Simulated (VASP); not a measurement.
Level of theory: PBE GGA, VASP's PBE PAW potentials (set 64) (plane waves; VASP 6.6.1).

Input for VASP

**KPOINTS**
```
Automatic mesh
0
Gamma
7 5 1
0 0 0
```

INCAR:
```
SYSTEM = Ca(110) slab
PREC = Normal
ENCUT = 400
EDIFF = 1E-5
NELM = 100
ALGO = Normal
LREAL = .FALSE.
LASPH = .TRUE.
ISMEAR = 1
SIGMA = 0.1
GGA = PE
LWAVE = .TRUE.
LCHARG = .FALSE.
NELMIN = 4
LDIPOL = .TRUE.
IDIPOL = 3
DIPOL = 0.5 0.5 0.5
IBRION = 2
ISIF = 2
NSW = 50
EDIFFG = -0.03
```

**POSCAR**
```
Ca(110) slab
1
    3.9066755651    -0.0000000000    -0.0000000000
   -0.0000000000     5.5248733426     0.0000000000
    0.0000000000     0.0000000000    30.4785113312
Ca
8
Direct
  0.0000000000   0.0000000000   0.2756880000
  0.5000000000   0.5000000000   0.3397770000
  0.0000000000   0.0000000000   0.4038660000
  0.5000000000   0.5000000000   0.4679550000
  0.0000000000   0.0000000000   0.5320450000
  0.5000000000   0.5000000000   0.5961340000
  0.0000000000   0.0000000000   0.6602230000
  0.5000000000   0.5000000000   0.7243120000
```

POTCAR, in this order: Ca_sv (PBE.64 set). Program: vasp_std.

The run wrote:

OUTCAR:
```
 ion  position               nearest neighbor table
   1  0.000  0.000  0.276-
   2  0.500  0.500  0.340-
   3  0.000  0.000  0.404-
   4  0.500  0.500  0.468-
   5  0.000  0.000  0.532-
   6  0.500  0.500  0.596-
   7  0.000  0.000  0.660-
   8  0.500  0.500  0.724-
  LATTYP: Found a simple orthorhombic cell.
 ALAT       =     3.9066755651
 B/A-ratio  =     1.4142135047
 C/A-ratio  =     7.8016489528
 Subroutine PRICEL returns:
 Original cell was already a primitive cell.
 Subroutine GETGRP returns: Found  8 space group operations
The static configuration has the point symmetry C_2v.
 The point group associated with its full space group is D_2h.
The dynamic configuration has the point symmetry C_2v.
 Subroutine INISYM returns: Found  8 space group operations
 Subroutine IBZKPT returns following result:
 Found     12 irreducible k-points:

 Following reciprocal coordinates:
            Coordinates               Weight
...
```

File OSZICAR:
```
       N       E                     dE             d eps       ncg     rms          rms(c)
DAV:   1     0.563701332918E+03    0.56370E+03   -0.36249E+04  1592   0.113E+03
DAV:   2     0.323073345774E+02   -0.53139E+03   -0.52238E+03  1264   0.369E+02
DAV:   3    -0.710371954238E+01   -0.39411E+02   -0.38434E+02  1712   0.607E+01
DAV:   4    -0.143756245207E+02   -0.72719E+01   -0.71864E+01  2176   0.240E+01
DAV:   5    -0.154397361638E+02   -0.10641E+01   -0.10603E+01  1632   0.635E+00    0.701E+00
DAV:   6    -0.163749109545E+02   -0.93517E+00   -0.17247E+01  1520   0.140E+01    0.643E+00
DAV:   7    -0.140167211706E+02    0.23582E+01   -0.99849E+00  1480   0.746E+00    0.342E+00
DAV:   8    -0.139808777392E+02    0.35843E-01   -0.26452E+00  1472   0.363E+00    0.580E-01
DAV:   9    -0.140039771147E+02   -0.23099E-01   -0.29752E-01  1576   0.119E+00    0.361E-01
DAV:  10    -0.140069398567E+02   -0.29627E-02   -0.25256E-02  1616   0.665E-01    0.165E-01
DAV:  11    -0.140077274316E+02   -0.78757E-03   -0.71796E-03  1872   0.336E-01    0.986E-02
DAV:  12    -0.140080565770E+02   -0.32915E-03   -0.13840E-03  1576   0.171E-01    0.582E-02
DAV:  13    -0.140084540785E+02   -0.39750E-03   -0.77119E-04  1528   0.108E-01    0.281E-02
DAV:  14    -0.140087483528E+02   -0.29427E-03   -0.24978E-04  1152   0.661E-02    0.224E-02
DAV:  15    -0.140088956947E+02   -0.14734E-03   -0.76434E-05  1160   0.276E-02    0.128E-02
DAV:  16    -0.140089791289E+02   -0.83434E-04   -0.40171E-05  1064   0.202E-02    0.490E-03
DAV:  17    -0.140090224736E+02   -0.43345E-04   -0.14826E-05   984   0.141E-02    0.274E-03
DAV:  18    -0.140090375839E+02   -0.15110E-04   -0.75902E-06   944   0.678E-03    0.220E-03
DAV:  19    -0.140090463469E+02   -0.87630E-05   -0.17695E-06   880   0.421E-03
   1 F= -.14009046E+02 E0= -.14010584E+02  d E =-.140090E+02
       N       E                     dE             d eps       ncg     rms          rms(c)
DAV:   1    -0.140095057865E+02   -0.46820E-03   -0.13378E-01  1280   0.204E+00    0.718E-02
DAV:   2    -0.140097860496E+02   -0.28026E-03   -0.34285E-03  1432   0.323E-01    0.300E-02
DAV:   3    -0.140098308621E+02   -0.44813E-04   -0.66803E-04  1784   0.102E-01    0.249E-02
DAV:   4    -0.140097630655E+02    0.67797E-04   -0.24861E-04  1032   0.649E-02    0.889E-03
DAV:   5    -0.140097695997E+02   -0.65341E-05   -0.21531E-05  1000   0.176E-02
   2 F= -.14009770E+02 E0= -.14011301E+02  d E =-.723253E-03
       N       E                     dE             d eps       ncg     rms          rms(c)
DAV:   1    -0.140091902146E+02    0.57285E-03   -0.12036E+00  1152   0.610E+00    0.216E-01
DAV:   2    -0.140116936927E+02   -0.25035E-02   -0.30952E-02  1392   0.966E-01    0.902E-02
DAV:   3    -0.140120922969E+02   -0.39860E-03   -0.59804E-03  1840   0.321E-01    0.756E-02
DAV:   4    -0.140114397962E+02    0.65250E-03   -0.22126E-03  1424   0.190E-01    0.262E-02
DAV:   5    -0.140114687598E+02   -0.28964E-04   -0.18073E-04  1232   0.434E-02    0.115E-02
DAV:   6    -0.140114720664E+02   -0.33065E-05   -0.14102E-05   976   0.179E-02
   3 F= -.14011472E+02 E0= -.14012974E+02  d E =-.242572E-02
       N       E                     dE             d eps       ncg     rms          rms(c)
DAV:   1    -0.140038944901E+02    0.75743E-02   -0.48188E+00  1152   0.121E+01    0.430E-01
DAV:   2    -0.140140368628E+02   -0.10142E-01   -0.12442E-01  1408   0.192E+00    0.181E-01
DAV:   3    -0.140155794817E+02   -0.15426E-02   -0.24125E-02  1840   0.683E-01    0.154E-01
DAV:   4    -0.140129290409E+02    0.26504E-02   -0.87631E-03  1536   0.371E-01    0.526E-02
DAV:   5    -0.140130196292E+02   -0.90588E-04   -0.73916E-04  1456   0.892E-02    0.226E-02
DAV:   6    -0.140130285615E+02   -0.89322E-05   -0.55044E-05  1064   0.339E-02
   4 F= -.14013029E+02 E0= -.14014468E+02  d E =-.398221E-02
```

### OUTCAR
```
------------------------ aborting loop because EDIFF is reached ----------------------------------------
  FORCE on cell =-STRESS in cart. coord.  units (eV):
  Direction    XX          YY          ZZ          XY          YZ          ZX
  --------------------------------------------------------------------------------------
  Total        0.2004585     -1.3316900     -0.3837469      0.0000000      0.0000000      0.0000000
  in kB        0.4882155     -3.2433236     -0.9346134      0.0000000      0.0000000      0.0000000
  external PRESSURE =      -1.2299072 kB  Pullay stress =       0.0000000 kB
  volume of cell :      657.84
      direct lattice vectors                 reciprocal lattice vectors
     3.906675565  0.000000000  0.000000000     0.255972113  0.000000000  0.000000000
     0.000000000  5.524873343  0.000000000     0.000000000  0.180999624  0.000000000
     0.000000000  0.000000000 30.478511331     0.000000000  0.000000000  0.032810001
 POSITION                                       TOTAL-FORCE (eV/Angst)
 -----------------------------------------------------------------------------------
      0.00000      0.00000      8.43166         0.000000      0.000000      0.015478
      1.95334      2.76244     10.35731         0.000000      0.000000      0.003727
      0.00000      0.00000     12.27895         0.000000      0.000000      0.009621
      1.95334      2.76244     14.26117         0.000000      0.000000     -0.005142
      0.00000      0.00000     16.21734         0.000000      0.000000      0.005142
      1.95334      2.76244     18.19956         0.000000      0.000000     -0.009621
      0.00000      0.00000     20.12120         0.000000      0.000000     -0.003727
      1.95334      2.76244     22.04685         0.000000      0.000000     -0.015478
 -----------------------------------------------------------------------------------
    total drift:                               -0.000000      0.000000     -0.000000
  FREE ENERGIE OF THE ION-ELECTRON SYSTEM (eV)
  ---------------------------------------------------
  free  energy   TOTEN  =       -14.0130285615 eV

  energy  without entropy=      -14.0173456298  energy(sigma->0) =      -14.01446758

 reached required accuracy - stopping structural energy minimisation
```
(Selected blocks of OUTCAR.)

**CONTCAR**
```
Ca(110) slab
   1.00000000000000
     3.9066755651000000    0.0000000000000000    0.0000000000000000
     0.0000000000000000    5.5248733426000003    0.0000000000000000
     0.0000000000000000    0.0000000000000000   30.4785113312000000
  Ca
     8
Direct
     0.0000000000000000    0.0000000000000000    0.2766427141838103
     0.5000000000000000    0.5000000000000000    0.3398235063768543
     0.0000000000000000    0.0000000000000000    0.4028723708560678
     0.5000000000000000    0.5000000000000000    0.4679089571674772
     0.0000000000000000    0.0000000000000000    0.5320910428325228
     0.5000000000000000    0.5000000000000000    0.5971276291439322
     0.0000000000000000    0.0000000000000000    0.6601764936231457
     0.5000000000000000    0.5000000000000000    0.7233572858161899
```

The cell is a thin slab with vacuum, built from Ca (fcc): (110) face.
